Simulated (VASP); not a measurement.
# RbGe (P6_3mc) in VASP: single point with PBE

Aim: the single point of RbGe with PBE.

Everything below comes from runs of VASP 6.6.1. Logs are shortened: lines on timing, memory, paths and dates and some standing lists are left out, and cuts for length are marked.

## Step 1: The cell of the first run

Symmetry: P6_3mc, No. 186, hexagonal system. The conventional cell has a = 3.573 Å, b = 3.573 Å, c = 12.714 Å, α = 90.00°, β = 90.00°, γ = 120.00°. Rb (site symmetry 3m) has 4 Ge at 3.41 to 3.60 Å and 6 Rb at 3.57 Å within 4.5 Å. Within 4.5 Å of Ge (site symmetry 3m) lie 4 Rb at 3.41 to 3.60 Å and 6 Ge at 3.57 Å.

## Step 2: Single point, PBE

File INCAR:

```
SYSTEM = RbGe
ALGO     = Normal         ! electronic algorithm
EDIFF    = 1E-6           ! SCF threshold, eV
ENCUT    = 500            ! plane-wave cutoff, eV
GGA      = PE             ! functional
GGA_COMPAT= .False.      
ISIF     = 2              ! what is computed and relaxed
ISMEAR   = -1             ! smearing method
LASPH    = .True.         ! aspherical terms in the spheres
LCHARG   = .False.        ! write CHGCAR
LREAL    = .False.        ! projectors in reciprocal space
LWAVE    = .False.        ! write WAVECAR
NBANDS   = 31             ! bands
NELM     = 120            ! most SCF steps
PREC     = Accurate       ! precision mode
SIGMA    = 0.05           ! smearing width, eV
```

File KPOINTS:

```
k-points
0
Gamma
  5 5 3
  0 0 0
```

File POSCAR:

```
RbGe
1.0
    3.5726665023      0.0000000000      0.0000000000
   -1.7863332511      3.0940199502      0.0000000000
    0.0000000000      0.0000000000     12.7135368655
Rb Ge
2 2
Direct
    0.3333333333      0.6666666667      0.0533441214
    0.6666666667      0.3333333333      0.5533441214
    0.3333333333      0.6666666667      0.3216558786
    0.6666666667      0.3333333333      0.8216558786
```

Potentials or basis: VASP PAW PBE potentials, release 64 (Rb_sv, Ge_d).

Run with:

```bash
> cat potpaw_PBE.64/Rb_sv/POTCAR potpaw_PBE.64/Ge_d/POTCAR > POTCAR
> mpirun -np 1 vasp_std > vasp.out
```

OUTCAR:

```text
SYSTEM = RbGe
   EDIFF = 1E-6
   ENCUT = 500
   GGA = PE
   ISIF = 2
   ISMEAR = -1
   LASPH = .True.
   LREAL = .False.
   NELM = 120
   PREC = Accurate

 ion  position               nearest neighbor table
   1  0.333  0.667  0.053-   3 3.41   4 3.60   4 3.60   4 3.60
   2  0.667  0.333  0.553-   4 3.41   3 3.60   3 3.60   3 3.60
   3  0.333  0.667  0.322-   1 3.41   2 3.60   2 3.60   2 3.60
   4  0.667  0.333  0.822-   2 3.41   1 3.60   1 3.60   1 3.60

  LATTYP: Found a hexagonal cell.
 ALAT       =     3.5726665023
 C/A-ratio  =     3.5585568531

  Lattice vectors:

 A1 = (   3.5726665023,   0.0000000000,   0.0000000000)
 A2 = (  -1.7863332511,   3.0940199502,   0.0000000000)
 A3 = (   0.0000000000,   0.0000000000,  12.7135368655)

Analysis of symmetry for initial positions (statically):
=====================================================================
 Subroutine PRICEL returns:
 Original cell was already a primitive cell.

 Routine SETGRP: Setting up the symmetry group for a
 hexagonal supercell.

 Subroutine GETGRP returns: Found 12 space group operations
 (whereof  6 operations were pure point group operations)
 out of a pool of 24 trial point group operations.

The static configuration has the point symmetry C_3v.
 The point group associated with its full space group is C_6v.

Analysis of symmetry for dynamics (positions and initial velocities):
=====================================================================
 Subroutine PRICEL returns:
 Original cell was already a primitive cell.

 Routine SETGRP: Setting up the symmetry group for a
 hexagonal supercell.

 Subroutine GETGRP returns: Found 12 space group operations
 (whereof  6 operations were pure point group operations)
 out of a pool of 24 trial point group operations.

The dynamic configuration has the point symmetry C_3v.
 The point group associated with its full space group is C_6v.

 Subroutine INISYM returns: Found 12 space group operations
 (whereof  6 operations are pure point group operations),
 and found     1 'primitive' translations

----------------------------------------------------------------------------------------

                                     Primitive cell

  volume of cell :     140.5342

  direct lattice vectors                    reciprocal lattice vectors
     3.572666502  0.000000000  0.000000000     0.279902980  0.161602061  0.000000000
    -1.786333251  3.094019950  0.000000000     0.000000000  0.323204122  0.000000000
     0.000000000  0.000000000 12.713536866     0.000000000  0.000000000  0.078656318

  length of vectors
     3.572666502  3.572666502 12.713536866     0.323204122  0.323204122  0.078656318

  position of ions in fractional coordinates (direct lattice)
     0.333333333  0.666666667  0.053344121
     0.666666667  0.333333333  0.553344121
     0.333333333  0.666666667  0.321655879
     0.666666667  0.333333333  0.821655879

  ion indices of the primitive-cell ions
   primitive index   ion index
                 1           1
                 2           2
                 3           3
                 4           4

----------------------------------------------------------------------------------------

 KPOINTS: k-points

Automatic generation of k-mesh.
 Grid dimensions read from file:
 generate k-points for:    5    5    3

 Generating k-lattice:

  Cartesian coordinates                     Fractional coordinates (reciprocal lattice)
     0.055980596  0.032320412  0.000000000     0.200000000  0.000000000  0.000000000
     0.000000000  0.064640824  0.000000000     0.000000000  0.200000000  0.000000000
     0.000000000  0.000000000  0.026218773     0.000000000  0.000000000  0.333333333

  Length of vectors
     0.064640824  0.064640824  0.026218773

  Shift w.r.t. Gamma in fractional coordinates (k-lattice)
     0.000000000  0.000000000  0.000000000

 Subroutine IBZKPT returns following result:
 ===========================================

 Found     10 irreducible k-points:

 Following reciprocal coordinates:
            Coordinates               Weight
  0.000000  0.000000  0.000000      1.000000
  0.200000 -0.000000  0.000000      6.000000
  0.400000 -0.000000  0.000000      6.000000
  0.200000  0.200000  0.000000      6.000000
  0.400000  0.200000  0.000000      6.000000
  0.000000  0.000000  0.333333      2.000000
  0.200000 -0.000000  0.333333     12.000000
  0.400000 -0.000000  0.333333     12.000000
  0.200000  0.200000  0.333333     12.000000
  0.400000  0.200000  0.333333     12.000000
   k-points           NKPTS =     10   k-points in BZ     NKDIM =     10   number of bands    NBANDS=     31
   number of dos      NEDOS =    301   number of ions     NIONS =      4
   total plane-waves  NPLWV =  75264
   dimension x,y,z NGX =    28 NGY =   28 NGZ =   96
   dimension x,y,z NGXF=    56 NGYF=   56 NGZF=  192
   ions per type =               2   2
   NGX,Y,Z   is equivalent  to a cutoff of  13.03, 13.03, 12.55 a.u.
   NGXF,Y,Z  is equivalent  to a cutoff of  26.06, 26.06, 25.11 a.u.
 SYSTEM =  RbGe
   PREC   = accura    normal or accurate (medium, high low for compatibility)
   ISTART =      0    job   : 0-new  1-cont  2-samecut
   ICHARG =      2    charge: 1-file 2-atom 10-const
   ISPIN  =      1    spin polarized calculation?
   LNONCOLLINEAR =      F non collinear calculations
   LSORBIT =      F    spin-orbit coupling
   LASPH  =      T    aspherical Exc in radial PAW
   ENCUT  =  500.0 eV  36.75 Ry    6.06 a.u.   6.51  6.51 23.18*2*pi/ulx,y,z
   NELM   =    120;   NELMIN=  2; NELMDL= -5     # of ELM steps
   EDIFF  = 0.1E-05   stopping-criterion for ELM
   LREAL  =      F    real-space projection
   EDIFFG = 0.1E-04   stopping-criterion for IOM
   NSW    =      0    number of steps for IOM
   IBRION =     -1    ionic relax: 0-MD 1-quasi-New 2-CG
   NFREE  =      0    steps in history (QN), initial steepest desc. (CG)
   ISIF   =      2    stress and relaxation
   ISYM   =      2    0-nonsym 1-usesym 2-fastsym
   POTIM  = 0.5000    time-step for ionic-motion
   TEBEG  =    0.0;   TEEND  =   0.0 temperature during run
   PSTRESS=    0.0 pullay stress
   NELECT =      46.0000    total number of electrons
   NUPDOWN=      -1.0000    fix difference up-down
   EMIN   =  10.00;   EMAX   =-10.00  energy-range for DOS
   EFERMI =   0.00;   METHOD = LEGACY
   ISMEAR =    -1;   SIGMA  =   0.05  broadening in eV -4-tet -1-fermi 0-gaus
   EFERMI_NEDOS =   21; number of points for ismear=-14 and -15
   IALGO  =     38    algorithm
   IMIX   =      4    mixing-type and parameters
     AMIX     =   0.40;   BMIX     =  1.00
     AMIX_MAG =   1.60;   BMIX_MAG =  1.00
  volume/ion in A,a.u.               =      35.13       237.09
  Fermi-wavevector in a.u.,A,eV,Ry     =   1.128236  2.132058 17.319093  1.272917
  Thomas-Fermi vector in A             =   2.264926
   LORBIT       =      0    0 simple, 1 ext, 2 COOP (PROOUT), +10 PAW based schemes
   GGA     = PE    functional components
   LHFCALC =     F    Hartree Fock is set to
   AEXX    =    0.0000 exact exchange contribution
   IVDW    =     0    specifies the selected vdW correction
   LEPSILON=     F    determine dielectric tensor
   LRPA    =     F    only Hartree local field effects (RPA)
 non-spin polarized calculation
  energy-cutoff  :      500.00
  volume of cell :      140.53
 maximum number of plane-waves:      3634
 NGX is ok and might be reduce to    28
   NGX = 13   NGY = 13   NGZ = 47

 number of electron      46.0000005 magnetization

 Free energy of the ion-electron system (eV)
  ---------------------------------------------------
  ext. energy  EPLUGINS =         0.00000000
  ---------------------------------------------------
  free energy    TOTEN  =        -8.38253828 eV

  energy without entropy =       -8.35886533  energy(sigma->0) =       -8.37070181

 E-fermi :   2.4473     XC(G=0):  -8.3435

 val. band max:        2.4038950853   @ k =   0.4000  -0.0000   0.0000
 cond. band min:       2.5169806382   @ k =   0.4000   0.2000   0.0000
 fundamental gap:      0.1130855529
 Fermi energy:         2.4472921735

 k-point     1 :       0.0000    0.0000    0.0000
  band No.  band energies     occupation
      1     -26.4155      2.00000
      2     -26.4153      2.00000
      3     -22.1223      2.00000
      4     -22.1223      2.00000
      5     -22.1223      2.00000
      6     -22.1223      2.00000
[... 23 lines left out ...]
     30       7.3333      0.00000
     31       7.5757      0.00000

 k-point     2 :       0.2000   -0.0000    0.0000
  band No.  band energies     occupation
      1     -26.3511      2.00000
      2     -26.3509      2.00000
      3     -22.1227      2.00000
      4     -22.1227      2.00000
      5     -22.1171      2.00000
      6     -22.1171      2.00000
[... 23 lines left out ...]
     30       6.3426      0.00000
     31       6.5206      0.00000

 k-point     3 :       0.4000   -0.0000    0.0000
  band No.  band energies     occupation
      1     -26.2439      2.00000
      2     -26.2438      2.00000
      3     -22.1235      2.00000
      4     -22.1235      2.00000
      5     -22.1086      2.00000
      6     -22.1086      2.00000
[... 23 lines left out ...]
     30       5.8942      0.00000
     31       7.1017      0.00000

 k-point     4 :       0.2000    0.2000    0.0000
  band No.  band energies     occupation
      1     -26.2648      2.00000
      2     -26.2646      2.00000
      3     -22.1212      2.00000
      4     -22.1212      2.00000
      5     -22.1123      2.00000
      6     -22.1123      2.00000
[... 159 lines left out ...]
     30       5.6901      0.00000
     31       7.2014      0.00000

 k-point     9 :       0.2000    0.2000    0.3333
  band No.  band energies     occupation
      1     -26.2647      2.00000
      2     -26.2647      2.00000
      3     -22.1212      2.00000
      4     -22.1212      2.00000
      5     -22.1123      2.00000
      6     -22.1123      2.00000
[... 23 lines left out ...]
     30       5.5950      0.00000
     31       6.5742      0.00000

 k-point    10 :       0.4000    0.2000    0.3333
  band No.  band energies     occupation
      1     -26.2102      2.00000
      2     -26.2102      2.00000
      3     -22.1193      2.00000
      4     -22.1193      2.00000
      5     -22.1102      2.00000
      6     -22.1102      2.00000
[... 23 lines left out ...]
     30       5.6608      0.00000
     31       6.9848      0.00000

------------------------ aborting loop because EDIFF is reached ----------------------------------------

  FORCE on cell =-STRESS in cart. coord.  units (eV):
  Direction    XX          YY          ZZ          XY          YZ          ZX
  --------------------------------------------------------------------------------------
  -------------------------------------------------------------------------------------
  Total       -0.0004288     -0.0004288     -0.0024981     -0.0000000      0.0000000      0.0000000
  in kB       -0.0048880     -0.0048880     -0.0284795     -0.0000000      0.0000000      0.0000000
  external PRESSURE =      -0.0127519 kB  Pullay stress =       0.0000000 kB

 VOLUME and BASIS-vectors are now :
 -----------------------------------------------------------------------------
  energy-cutoff  :      500.00
  volume of cell :      140.53
      direct lattice vectors                 reciprocal lattice vectors
     3.572666502  0.000000000  0.000000000     0.279902980  0.161602061  0.000000000
    -1.786333251  3.094019950  0.000000000     0.000000000  0.323204122  0.000000000
     0.000000000  0.000000000 12.713536866     0.000000000  0.000000000  0.078656318

 POSITION                                       TOTAL-FORCE (eV/Angst)
 -----------------------------------------------------------------------------------
     -0.00000      2.06268      0.67819        -0.000000      0.000000      0.000477
      1.78633      1.03134      7.03496        -0.000000     -0.000000      0.000477
     -0.00000      2.06268      4.08938        -0.000000     -0.000000     -0.000477
      1.78633      1.03134     10.44615         0.000000     -0.000000     -0.000477
 -----------------------------------------------------------------------------------
    total drift:                               -0.000000     -0.000000     -0.001875

  FREE ENERGIE OF THE ION-ELECTRON SYSTEM (eV)
  ---------------------------------------------------
  free  energy   TOTEN  =        -8.3825382841 eV

  energy  without entropy=       -8.3588653298  energy(sigma->0) =       -8.37070181
```

It took 60 s on 1 thread of Intel Xeon 8481C, shared host; peak memory 0.26 GiB.

Results:

```yaml
Free_energy: -8.3825 eV
Pressure: 0.0 GPa
Band_gap_on_the_k_mesh: zero (bands 23 and 24 overlap by 1.31 eV)
```

Levels at points of the mesh, in eV from the Fermi level:
```
           k point  band 18  band 19  band 20  band 21  band 22  band 23  band 24  band 25  band 26  band 27
(0.00, 0.00, 0.00)   -12.36    -8.81    -8.51    -2.63    -1.24    -0.20     1.12     4.05     4.05     4.13
```

Caveat: the k points lie up to 0.41 Å⁻¹ apart, too coarse for converged energies and pressures of a metal.

The gap in the log of VASP goes by the Fermi energy; the results here count the filled bands.